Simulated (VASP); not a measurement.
```yaml
crystal:
  lattice:
    - [0.00000, 2.13930, 2.13930]
    - [2.13930, 0.00000, 2.13930]
    - [2.13930, 2.13930, 0.00000]
  atoms:
    - { symbol: Zn, position: [0.00000, 0.00000, 0.00000] }
    - { symbol: O, position: [0.50000, 0.50000, 0.50000] }
```

Calculation: r2SCAN meta-GGA, VASP's PBE PAW potentials (set 64) (plane waves; VASP). Run with 520 eV cut-off, 12×12×12 Γ-centred mesh, tetrahedra with Blöchl corrections, potentials Zn O.

Tabulate the total density of states (states/eV per cell) against energy (eV; zero at the valence-band maximum or, without a gap, the Fermi level).

(E (eV), DOS (states/eV)): (-9.93, 0.00); (-9.69, 0.00); (-9.57, 0.00); (-9.33, 0.00); (-9.21, 0.00); (-8.97, 0.00); (-8.85, 0.00); (-8.61, 0.00); (-8.37, 0.00); (-8.25, 0.00); (-8.01, 0.00); (-7.89, 0.00); (-7.65, 0.00); (-7.53, 0.00); (-7.29, 0.16); (-7.05, 0.45); (-6.93, 0.59); (-6.69, 1.13); (-6.57, 1.64); (-6.33, 2.10); (-6.21, 1.89); (-5.97, 1.48); (-5.73, 7.25); (-5.61, 6.95); (-5.37, 4.15); (-5.25, 2.97); (-5.01, 1.63); (-4.89, 1.48); (-4.65, 6.28); (-4.41, 8.51); (-4.29, 0.96); (-4.05, 0.28); (-3.93, 0.43); (-3.69, 3.91); (-3.57, 4.13); (-3.33, 1.97); (-3.09, 1.15); (-2.97, 1.34); (-2.73, 1.08); (-2.61, 1.10); (-2.37, 1.08); (-2.25, 1.13); (-2.01, 1.40); (-1.89, 1.51); (-1.65, 1.61); (-1.41, 1.76); (-1.29, 1.58); (-1.05, 1.45); (-0.93, 1.43); (-0.69, 1.37); (-0.57, 1.34); (-0.33, 1.52); (-0.09, 0.66); (0.03, 0.01); (0.27, 0.00); (0.39, 0.00); (0.63, 0.00); (0.75, 0.00); (0.99, 0.00); (1.23, 0.00); (1.35, 0.00); (1.59, 0.00); (1.71, 0.00); (1.95, 0.01); (2.07, 0.01); (2.31, 0.02); (2.55, 0.02); (2.67, 0.03); (2.91, 0.03); (3.03, 0.04); (3.27, 0.05); (3.39, 0.05); (3.63, 0.06); (3.87, 0.07); (3.99, 0.08); (4.23, 0.09); (4.35, 0.10); (4.59, 0.11); (4.71, 0.12); (4.95, 0.14)
Within 2 eV below the valence-band maximum the largest weight inside VASP's projection spheres is O p, then Zn d.

The structure comes from a computed database's ZnO entry (Fm-3m); how it stands against other phases isn't given here. It was relaxed first.
